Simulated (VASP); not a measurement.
# Ir in VASP: further runs

Runs on Ir. Level: PBE. Tasks: single point.

Program: VASP 6.6.1. These are calculated values, not measurements. Logs are shortened: lines on timing, memory, paths and dates and some standing lists are left out, and cuts for length are marked.

## Step 1: Starting point

The cell holds a slab with vacuum, 1 atom: a = 3.049 Å, b = 3.049 Å, c = 14.000 Å, α = 90.00°, β = 90.00°, γ = 90.00°.

The cell was built by a generator and needn't be a form met in nature.

## Step 2: Single point, PBE

INCAR

```
SYSTEM = Ir
PREC = Accurate
ENCUT = 520
EDIFF = 1E-6
ISMEAR = -1
SIGMA = 0.1
LREAL = .False.
LASPH = .True.
NELM = 80
ALGO = Normal
ISIF = 2
LWAVE = .False.
LCHARG = .False.
GGA = PE
NBANDS = 10
```

KPOINTS

```
Automatic mesh
0
Gamma
  9 9 1
  0 0 0
```

POSCAR

```
Ir
1.0
    3.0491657600      0.0000000000      0.0000000000
    0.0000000000      3.0491657600      0.0000000000
    0.0000000000      0.0000000000     14.0000000000
Ir
1
Direct
    0.0000000000      0.0000000000      0.5000000000
```

Potentials or basis: VASP PAW PBE potentials, release 64 (Ir).

Launch:

```bash
cat potpaw_PBE.64/Ir/POTCAR > POTCAR
mpirun -np 1 vasp_std > vasp.out
```

OUTCAR:

```text
SYSTEM = Ir
   PREC = Accurate
   ENCUT = 520
   EDIFF = 1E-6
   ISMEAR = -1
   LREAL = .False.
   LASPH = .True.
   NELM = 80
   ISIF = 2
   GGA = PE

 ion  position               nearest neighbor table
   1  0.000  0.000  0.500-

  LATTYP: Found a simple tetragonal cell.
 ALAT       =     3.0491657600
 C/A-ratio  =     4.5914197856

  Lattice vectors:

 A1 = (   3.0491657600,   0.0000000000,   0.0000000000)
 A2 = (   0.0000000000,   3.0491657600,   0.0000000000)
 A3 = (   0.0000000000,   0.0000000000,  14.0000000000)

Analysis of symmetry for initial positions (statically):
=====================================================================
 Subroutine PRICEL returns:
 Original cell was already a primitive cell.

 Routine SETGRP: Setting up the symmetry group for a
 simple tetragonal supercell.

 Subroutine GETGRP returns: Found 16 space group operations
 (whereof 16 operations were pure point group operations)
 out of a pool of 16 trial point group operations.

The static configuration has the point symmetry D_4h.

Analysis of symmetry for dynamics (positions and initial velocities):
=====================================================================
 Subroutine PRICEL returns:
 Original cell was already a primitive cell.

 Routine SETGRP: Setting up the symmetry group for a
 simple tetragonal supercell.

 Subroutine GETGRP returns: Found 16 space group operations
 (whereof 16 operations were pure point group operations)
 out of a pool of 16 trial point group operations.

The dynamic configuration has the point symmetry D_4h.

 Subroutine INISYM returns: Found 16 space group operations
 (whereof 16 operations are pure point group operations),
 and found     1 'primitive' translations

----------------------------------------------------------------------------------------

                                     Primitive cell

  volume of cell :     130.1638

  direct lattice vectors                    reciprocal lattice vectors
     3.049165760  0.000000000  0.000000000     0.327958556  0.000000000  0.000000000
     0.000000000  3.049165760  0.000000000     0.000000000  0.327958556  0.000000000
     0.000000000  0.000000000 14.000000000     0.000000000  0.000000000  0.071428571

  length of vectors
     3.049165760  3.049165760 14.000000000     0.327958556  0.327958556  0.071428571

  position of ions in fractional coordinates (direct lattice)
     0.000000000  0.000000000  0.500000000

  ion indices of the primitive-cell ions
   primitive index   ion index
                 1           1

----------------------------------------------------------------------------------------

 KPOINTS: Automatic mesh

Automatic generation of k-mesh.
 Grid dimensions read from file:
 generate k-points for:    9    9    1

 Generating k-lattice:

  Cartesian coordinates                     Fractional coordinates (reciprocal lattice)
     0.036439840  0.000000000  0.000000000     0.111111111  0.000000000  0.000000000
     0.000000000  0.036439840  0.000000000     0.000000000  0.111111111  0.000000000
     0.000000000  0.000000000  0.071428571     0.000000000  0.000000000  1.000000000

  Length of vectors
     0.036439840  0.036439840  0.071428571

  Shift w.r.t. Gamma in fractional coordinates (k-lattice)
     0.000000000  0.000000000  0.000000000

 Subroutine IBZKPT returns following result:
 ===========================================

 Found     15 irreducible k-points:

 Following reciprocal coordinates:
            Coordinates               Weight
  0.000000  0.000000  0.000000      1.000000
  0.111111  0.000000  0.000000      4.000000
  0.222222  0.000000  0.000000      4.000000
  0.333333  0.000000  0.000000      4.000000
  0.444444  0.000000  0.000000      4.000000
  0.111111  0.111111  0.000000      4.000000
  0.222222  0.111111  0.000000      8.000000
  0.333333  0.111111  0.000000      8.000000
  0.444444  0.111111  0.000000      8.000000
  0.222222  0.222222  0.000000      4.000000
  0.333333  0.222222  0.000000      8.000000
  0.444444  0.222222  0.000000      8.000000
  0.333333  0.333333  0.000000      4.000000
  0.444444  0.333333  0.000000      8.000000
  0.444444  0.444444  0.000000      4.000000
   k-points           NKPTS =     15   k-points in BZ     NKDIM =     15   number of bands    NBANDS=     10
   number of dos      NEDOS =    301   number of ions     NIONS =      1
   total plane-waves  NPLWV =  62208
   dimension x,y,z NGX =    24 NGY =   24 NGZ =  108
   dimension x,y,z NGXF=    48 NGYF=   48 NGZF=  216
   ions per type =               1
   NGX,Y,Z   is equivalent  to a cutoff of  13.09, 13.09, 12.82 a.u.
   NGXF,Y,Z  is equivalent  to a cutoff of  26.17, 26.17, 25.65 a.u.
 SYSTEM =  Ir
   PREC   = accura    normal or accurate (medium, high low for compatibility)
   ISTART =      0    job   : 0-new  1-cont  2-samecut
   ICHARG =      2    charge: 1-file 2-atom 10-const
   ISPIN  =      1    spin polarized calculation?
   LNONCOLLINEAR =      F non collinear calculations
   LSORBIT =      F    spin-orbit coupling
   LASPH  =      T    aspherical Exc in radial PAW
   ENCUT  =  520.0 eV  38.22 Ry    6.18 a.u.   5.67  5.67 26.03*2*pi/ulx,y,z
   NELM   =     80;   NELMIN=  2; NELMDL= -5     # of ELM steps
   EDIFF  = 0.1E-05   stopping-criterion for ELM
   LREAL  =      F    real-space projection
   EDIFFG = 0.1E-04   stopping-criterion for IOM
   NSW    =      0    number of steps for IOM
   IBRION =     -1    ionic relax: 0-MD 1-quasi-New 2-CG
   NFREE  =      0    steps in history (QN), initial steepest desc. (CG)
   ISIF   =      2    stress and relaxation
   ISYM   =      2    0-nonsym 1-usesym 2-fastsym
   POTIM  = 0.5000    time-step for ionic-motion
   TEBEG  =    0.0;   TEEND  =   0.0 temperature during run
   PSTRESS=    0.0 pullay stress
   NELECT =       9.0000    total number of electrons
   NUPDOWN=      -1.0000    fix difference up-down
   EMIN   =  10.00;   EMAX   =-10.00  energy-range for DOS
   EFERMI =   0.00;   METHOD = LEGACY
   ISMEAR =    -1;   SIGMA  =   0.10  broadening in eV -4-tet -1-fermi 0-gaus
   EFERMI_NEDOS =   21; number of points for ismear=-14 and -15
   IALGO  =     38    algorithm
   IMIX   =      4    mixing-type and parameters
     AMIX     =   0.40;   BMIX     =  1.00
     AMIX_MAG =   1.60;   BMIX_MAG =  1.00
  volume/ion in A,a.u.               =     130.16       878.39
  Fermi-wavevector in a.u.,A,eV,Ry     =   0.671932  1.269768  6.142939  0.451493
  Thomas-Fermi vector in A             =   1.747901
   LORBIT       =      0    0 simple, 1 ext, 2 COOP (PROOUT), +10 PAW based schemes
   GGA     = PE    functional components
   LHFCALC =     F    Hartree Fock is set to
   AEXX    =    0.0000 exact exchange contribution
   IVDW    =     0    specifies the selected vdW correction
   LEPSILON=     F    determine dielectric tensor
   LRPA    =     F    only Hartree local field effects (RPA)
 non-spin polarized calculation
  energy-cutoff  :      520.00
  volume of cell :      130.16
 maximum number of plane-waves:      3538
 NGX is ok and might be reduce to    24
   NGX = 11   NGY = 11   NGZ = 53

 number of electron       9.0000001 magnetization

 Free energy of the ion-electron system (eV)
  ---------------------------------------------------
  ext. energy  EPLUGINS =         0.00000000
  ---------------------------------------------------
  free energy    TOTEN  =        -4.53881685 eV

  energy without entropy =       -4.35938356  energy(sigma->0) =       -4.44910020

 E-fermi :  -4.3737     XC(G=0):  -3.0287

 val. band max:       -4.3878797071   @ k =   0.3333   0.1111   0.0000
 cond. band min:      -4.3540537609   @ k =   0.2222   0.1111   0.0000
 fundamental gap:      0.0338259462
 Fermi energy:        -4.3737368599

 k-point     1 :       0.0000    0.0000    0.0000
  band No.  band energies     occupation
      1      -8.4463      2.00000
      2      -6.9558      2.00000
      3      -5.1407      1.99907
      4      -4.1850      0.26300
      5      -4.1850      0.26300
      6      -3.8009      0.00649
      7      -1.7022      0.00000
      8       1.4319      0.00000
      9       2.5234      0.00000
     10       3.0924      0.00000

 k-point     2 :       0.1111    0.0000    0.0000
  band No.  band energies     occupation
      1      -8.1912      2.00000
      2      -6.8043      2.00000
      3      -5.0847      1.99837
      4      -4.4860      1.50879
      5      -4.1675      0.22555
      6      -3.9414      0.02616
      7      -1.3188      0.00000
      8       1.6220      0.00000
      9       2.7445      0.00000
     10       3.2763      0.00000

 k-point     3 :       0.2222    0.0000    0.0000
  band No.  band energies     occupation
      1      -7.6252      2.00000
      2      -6.2023      2.00000
      3      -5.0572      1.99785
      4      -4.9359      1.99279
      5      -4.2753      0.54396
      6      -4.1228      0.15042
      7      -0.4513      0.00000
      8       2.1922      0.00000
      9       3.3828      0.00000
     10       3.8241      0.00000

 k-point     4 :       0.3333    0.0000    0.0000
  band No.  band energies     occupation
      1      -7.1930      2.00000
      2      -5.5537      1.99998
      3      -4.8591      1.98452
      4      -4.7498      1.95453
      5      -4.6234      1.84775
      6      -4.0714      0.09273
      7       0.6402      0.00000
      8       2.2539      0.00000
      9       3.1580      0.00000
     10       4.3514      0.00000

 k-point     5 :       0.4444    0.0000    0.0000
  band No.  band energies     occupation
      1      -6.9901      2.00000
      2      -5.8301      2.00000
      3      -4.8355      1.98044
      4      -4.6239      1.84846
      5      -4.0374      0.06693
      6      -2.9294      0.00000
      7      -0.3101      0.00000
      8       1.6976      0.00000
      9       4.4998      0.00000
     10       4.8630      0.00000

 k-point     6 :       0.1111    0.1111    0.0000
  band No.  band energies     occupation
      1      -7.9150      2.00000
      2      -6.6740      2.00000
      3      -5.0307      1.99720
      4      -4.5553      1.72000
      5      -4.3494      0.87872
      6      -4.0887      0.10930
      7      -0.9650      0.00000
      8       1.8123      0.00000
      9       2.9665      0.00000
     10       3.4607      0.00000

 k-point     7 :       0.2222    0.1111    0.0000
  band No.  band energies     occupation
      1      -7.2979      2.00000
      2      -6.1348      2.00000
      3      -5.0363      1.99735
      4      -4.8894      1.98854
      5      -4.4213      1.23359
      6      -4.3541      0.90190
      7      -0.1301      0.00000
      8       2.3830      0.00000
      9       3.6072      0.00000
     10       4.0098      0.00000

 k-point     8 :       0.3333    0.1111    0.0000
  band No.  band energies     occupation
      1      -6.8538      2.00000
      2      -5.5151      1.99998
      3      -5.1753      1.99934
      4      -4.7190      1.93860
      5      -4.3879      1.07060
      6      -4.2937      0.61989
      7       0.9504      0.00000
      8       2.5387      0.00000
      9       3.3546      0.00000
     10       4.5817      0.00000

 k-point     9 :       0.4444    0.1111    0.0000
  band No.  band energies     occupation
      1      -6.6434      2.00000
      2      -5.7865      2.00000
      3      -5.2164      1.99956
      4      -4.5832      1.78075
      5      -4.2513      0.45421
      6      -2.5953      0.00000
      7      -0.0999      0.00000
      8       2.0282      0.00000
      9       4.6964      0.00000
     10       5.0474      0.00000

 k-point    10 :       0.2222    0.2222    0.0000
  band No.  band energies     occupation
      1      -6.4969      2.00000
      2      -5.8473      2.00000
      3      -5.0694      1.99810
      4      -4.8337      1.98008
      5      -4.7471      1.95330
      6      -4.6328      1.86054
      7       0.6671      0.00000
      8       2.9550      0.00000
      9       4.2548      0.00000
     10       4.5640      0.00000

 k-point    11 :       0.3333    0.2222    0.0000
  band No.  band energies     occupation
      1      -6.0703      2.00000
      2      -5.4575      1.99996
      3      -5.4190      1.99994
      4      -4.7726      1.96361
      5      -4.6266      1.85229
      6      -4.0563      0.08030
      7       1.7409      0.00000
      8       3.2668      0.00000
      9       3.9399      0.00000
     10       5.2444      0.00000

 k-point    12 :       0.4444    0.2222    0.0000
  band No.  band energies     occupation
      1      -5.9373      2.00000
      2      -5.6734      2.00000
      3      -5.6015      1.99999
      4      -4.7233      1.94110
      5      -4.4751      1.46763
      6      -2.0348      0.00000
      7       0.5075      0.00000
      8       2.8746      0.00000
      9       5.2804      0.00000
     10       5.5748      0.00000

 k-point    13 :       0.3333    0.3333    0.0000
  band No.  band energies     occupation
      1      -6.2239      2.00000
      2      -5.3617      1.99990
      3      -5.1708      1.99931
      4      -4.5624      1.73684
      5      -4.5232      1.63350
      6      -3.2963      0.00004
      7       2.8240      0.00000
      8       3.6652      0.00000
      9       4.7685      0.00000
     10       5.2770      0.00000

 k-point    14 :       0.4444    0.3333    0.0000
  band No.  band energies     occupation
      1      -6.4533      2.00000
      2      -5.5402      1.99998
      3      -5.1778      1.99936
      4      -4.4657      1.42999
      5      -4.1436      0.18208
      6      -1.3836      0.00000
      7       1.3272      0.00000
      8       4.0114      0.00000
      9       5.7891      0.00000
     10       6.3088      0.00000

 k-point    15 :       0.4444    0.4444    0.0000
  band No.  band energies     occupation
      1      -6.7529      2.00000
      2      -5.4593      1.99996
      3      -5.4329      1.99995
      4      -4.3184      0.73003
      5      -3.1977      0.00002
      6      -0.1089      0.00000
      7       1.6284      0.00000
      8       3.4248      0.00000
      9       5.1896      0.00000
     10       6.9058      0.00000

------------------------ aborting loop because EDIFF is reached ----------------------------------------

  FORCE on cell =-STRESS in cart. coord.  units (eV):
  Direction    XX          YY          ZZ          XY          YZ          ZX
  --------------------------------------------------------------------------------------
  -------------------------------------------------------------------------------------
  Total       -6.9079520     -6.9079520     -0.0080157      0.0000000      0.0000000      0.0000000
  in kB      -85.0295317    -85.0295317     -0.0986643      0.0000000      0.0000000      0.0000000
  external PRESSURE =     -56.7192426 kB  Pullay stress =       0.0000000 kB

 VOLUME and BASIS-vectors are now :
 -----------------------------------------------------------------------------
  energy-cutoff  :      520.00
  volume of cell :      130.16
      direct lattice vectors                 reciprocal lattice vectors
     3.049165760  0.000000000  0.000000000     0.327958556  0.000000000  0.000000000
     0.000000000  3.049165760  0.000000000     0.000000000  0.327958556  0.000000000
     0.000000000  0.000000000 14.000000000     0.000000000  0.000000000  0.071428571

 POSITION                                       TOTAL-FORCE (eV/Angst)
 -----------------------------------------------------------------------------------
      0.00000      0.00000      7.00000         0.000000      0.000000      0.000000
 -----------------------------------------------------------------------------------
    total drift:                               -0.000000     -0.000000      0.000000

  FREE ENERGIE OF THE ION-ELECTRON SYSTEM (eV)
  ---------------------------------------------------
  free  energy   TOTEN  =        -4.5388168521 eV

  energy  without entropy=       -4.3593835572  energy(sigma->0) =       -4.44910020
```

Run time: 8.1 s. Hardware: 1 thread of Intel Xeon 6975P-C (Granite Rapids), shared host; peak memory 0.23 GiB.

Results:

- Free energy: -4.5388 eV
- Band gap on the k mesh: none (metal or under the smearing width)

Levels at points of the mesh, in eV from the Fermi level:
| k point | band 1 | band 2 | band 3 | band 4 | band 5 | band 6 | band 7 | band 8 |
| --- | --- | --- | --- | --- | --- | --- | --- | --- |
| (0.00, 0.00, 0.00) | -4.07 | -2.58 | -0.77 | 0.19 | 0.19 | 0.57 | 2.67 | 5.81 |

## Step 3: Single point, PBE, collinear spin, typed start

This run uses another cell than the first one, of 142.27 Å³/atom, 1.093 times its volume.

INCAR

```
PREC     = Accurate       # precision mode
ENCUT    = 520            # plane-wave cutoff, eV
EDIFF    = 1E-7           # SCF threshold, eV
ISMEAR   = -1             # smearing method
SIGMA    = 0.1            # smearing width, eV
LREAL    = False          # projectors in reciprocal space
LASPH    = True           # aspherical terms in the spheres
NELM     = 150            # most SCF steps
ALGO     = Normal         # electronic algorithm
ISIF     = 2              # what is computed and relaxed
LWAVE    = False          # write WAVECAR
LCHARG   = True           # write CHGCAR
ISPIN    = 2              # spin polarisation
MAGMOM   = 0.3            # initial moments
LORBIT   = 11             # projections on sites
LMAXMIX  = 4              # l up to which the mixer works
GGA      = PE             # functional
LELF     = True           # ELF
LVHAR    = True         
NBANDS   = 14             # bands
```

KPOINTS

```
regular mesh
0
Gamma
  9 9 1
```

POSCAR

```
Ir
1.0
    3.1878342700      0.0000000000      0.0000000000
    0.0000000000      3.1878342700      0.0000000000
    0.0000000000      0.0000000000     14.0000000000
Ir
1
Direct
    0.0000000000      0.0000000000      0.5000000000
```

Potentials or basis: VASP PAW PBE potentials, release 64 (Ir).

Launch:

```bash
cat potpaw_PBE.64/Ir/POTCAR > POTCAR
mpirun -np 1 vasp_std > vasp.out
```

It took 42 s on 1 thread of Intel Xeon 6975P-C (Granite Rapids), shared host; peak memory 0.29 GiB.

It converged, with:

```
Free energy                                           : -3.9482 eV
Band gap on the k mesh                                : none (metal or under the smearing width)
Net moment                                            : -0.08 μB per cell
Site moments                                          : Ir -0.11 μB
Valence electrons inside the program's atomic spheres : Ir 7.39
```

Levels at points of the mesh, in eV from the Fermi level:
Spin up:
```tsv
k point	band 1	band 2	band 3	band 4	band 5	band 6	band 7	band 8	band 9
(0.00, 0.00, 0.00)	-3.49	-2.06	-0.96	0.19	0.19	0.61	2.71	5.60	6.75
```
Spin down:
| k point | band 1 | band 2 | band 3 | band 4 | band 5 | band 6 | band 7 | band 8 | band 9 |
| --- | --- | --- | --- | --- | --- | --- | --- | --- | --- |
| (0.00, 0.00, 0.00) | -3.60 | -2.18 | -0.41 | 0.00 | 0.00 | 0.24 | 2.85 | 5.62 | 6.77 |
